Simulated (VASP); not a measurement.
Computed with LDA (Ceperley-Alder, Perdew-Zunger), VASP's LDA PAW potentials (set 64) (plane waves; VASP).

Gaps are without spin-orbit coupling.

```yaml
volume_per_atom: 23.75 Å^3/atom
band gap (over mesh and band path): 4.54 eV
smallest direct gap (over mesh and band path): 4.54 eV
```

Q: Which relaxed crystal gives these values?
(A) ZnCdSe2, P3m1 (156)
(B) BaBrF, P4/nmm (129)
(C) NaLiCdS2, P3m1 (156)
(D) AlPO4, I-4 (82)

A: B, BaBrF, P4/nmm (129)
